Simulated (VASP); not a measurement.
```xyz
4
Lattice="3.5641 0.0000 -0.0713 0.0000 3.5641 0.0000 -0.0713 0.0000 3.5641" Properties=species:S:1:pos:R:3 pbc="T T T"
Al     0.0000     0.0000     0.0000
Ni    -0.0356     1.7820     1.7820
Ni     1.7464     0.0000     1.7464
Ni     1.7820     1.7820    -0.0356
```
Starting moments (μB, in the order of the record's atoms Al Ni Ni Ni): 0.0 0.3 0.3 0.3.

These are PBE GGA, VASP's PBE PAW potentials (set 64) (plane waves; VASP) values and carry that method's errors. Numerical set-up: 480 eV cut-off, 8×8×8 Γ-centred mesh, first-order Methfessel-Paxton smearing of 0.10 eV, potentials Al Ni.

### Question
What does the run give for the cell moment, energy per atom (σ→0), band gap (on the k-mesh) with the smallest direct gap where there is one?

### Answer

| Quantity | Value |
|---|---|
| band gap (on the k-mesh) | none (metal, semimetal or under 0.01 eV) |
| cell moment | 0.74 μB |
| energy per atom (σ→0) | -5.466 eV/atom |

### Question
Give the moment on each site (PAW-sphere projection).

### Answer

```
site  moment (μB)
----  -----------
Al1         -0.01
Ni2          0.27
Ni3          0.26
Ni4          0.27
```

Only differences to runs with the same potentials and settings are physical.

The compound is Ni3Al in the L1_2 structure. This cell was strained or had an atom moved on purpose.
